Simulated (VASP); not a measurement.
Wanted: the native input for a VASP 6.6.1 run.

| Quantity | Value |
| --- | --- |
| Task | single point |
| Functional | PBE |
| Dispersion | D3(BJ) |
| Potentials or basis | VASP PAW PBE potentials, release 64 (C, W_sv, Al) |
| Cutoff | 520 eV |
| k mesh | 15 × 15 × 1 |
| Occupations | methfessel-paxton, width 0.1 eV |
| Spin | no spin polarisation |
| Dipole correction | yes |
| Further INCAR settings | ALGO = Fast; EDIFF = 1e-06; NBANDS = 46 |

The structure of Al4W3C4 (an interface model) lies in POSCAR:

```
Al4W3C4
1.0
    1.4602435473      2.5292160153      0.0000000000
   -2.9204870946      0.0000000000      0.0000000000
    0.0000000000      0.0000000000     28.5828597884
C W Al
4 3 4
Direct
    0.6666666667      0.3333333333      0.2099160142
    0.6666666667      0.3333333333      0.3013825742
    0.6666666667      0.3333333333      0.3996603842
    0.6666666667      0.3333333333      0.4972140473
    0.0000000000      0.0000000000      0.2482017344
    0.0000000000      0.0000000000      0.3498770085
    0.0000000000      0.0000000000      0.4492800595
    0.3333333333      0.6666666667      0.5359819038
    0.0000000000      1.0000000000      0.6161404051
    0.6666666667      0.3333333333      0.6949455205
    0.3333333333      0.6666666667      0.7758730563
```

The cell was built by a generator and needn't be a form met in nature.

One way to write it, as run:

INCAR

```
ALGO = Fast
DIPOL = 0.5 0.5 0.462
EDIFF = 1E-6
ENCUT = 520
GGA = PE
IDIPOL = 3
ISIF = 2
ISMEAR = 1
IVDW = 12
LASPH = True
LCHARG = False
LDIPOL = True
LREAL = False
LWAVE = False
NBANDS = 46
NELM = 100
PREC = Accurate
SIGMA = 0.1
```

KPOINTS

```
k-points
0
Gamma
  15 15 1
```

Potentials or basis: VASP PAW PBE potentials, release 64 (C, W_sv, Al).

Launch:

```bash
$ cat potpaw_PBE.64/C/POTCAR potpaw_PBE.64/W_sv/POTCAR potpaw_PBE.64/Al/POTCAR > POTCAR
$ mpirun -np 1 vasp_std > vasp.out
```

It gave:

```yaml
Largest_force: 0.187 eV/Å
Band_gap_on_the_k_mesh: none (metal or under the smearing width)
Dispersion_energy_per_atom: -0.348 eV
```

It took 17 min on 1 thread of Intel(R) Xeon(R) Platinum 8559C (Emerald Rapids), on a shared host, peak memory 0.5 GiB.
